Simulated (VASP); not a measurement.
Input:

```
MgBr2
1.0
    3.75800     0.00000     0.00000
   -1.87900     3.25453     0.00000
    0.00000     0.00000     6.08050
Mg Br
1 2
Direct
  0.00000   0.00000   0.00000
  0.33333   0.66667   0.24526
  0.66667   0.33333   0.75474
```

Method: LDA (Ceperley-Alder, Perdew-Zunger), VASP's LDA PAW potentials (set 64) (plane waves; VASP). Numerical set-up: 400 eV cut-off, 7×7×4 Γ-centred mesh, Gaussian smearing of 0.010 eV, potentials Mg Br.

### Question
Give the electronic dielectric tensor ε∞ (DFPT, local fields included).

### Answer

```
3.75  0.00  0.00
0.00  3.75  0.00
0.00  0.00  3.46
```

### Question
Give the Born effective charges.

### Answer

```json
[
 {"atom": "Mg1", "Z*xx": "2.31", "Z*yy": "2.31", "Z*zz": "1.58", "mean": "2.07"},
 {"atom": "Br2", "Z*xx": "-1.16", "Z*yy": "-1.16", "Z*zz": "-0.79", "mean": "-1.03"},
 {"atom": "Br3", "Z*xx": "-1.16", "Z*yy": "-1.16", "Z*zz": "-0.79", "mean": "-1.03"}
]
```

### Question
And the static tensor with the ions free?

### Answer

```
7.25  0.00  0.00
0.00  7.25  0.00
0.00  0.00  4.27
```

### Question
Which frequencies do the optical Γ-point modes have (no LO-TO splitting)?

### Answer
98 (×2), 153, 219 (×2), 311 cm⁻¹.

The structure comes from a computed database's MgBr2 entry (P-3m1); how it stands against other phases isn't given here. It was relaxed first, which changed the volume by -10 %.
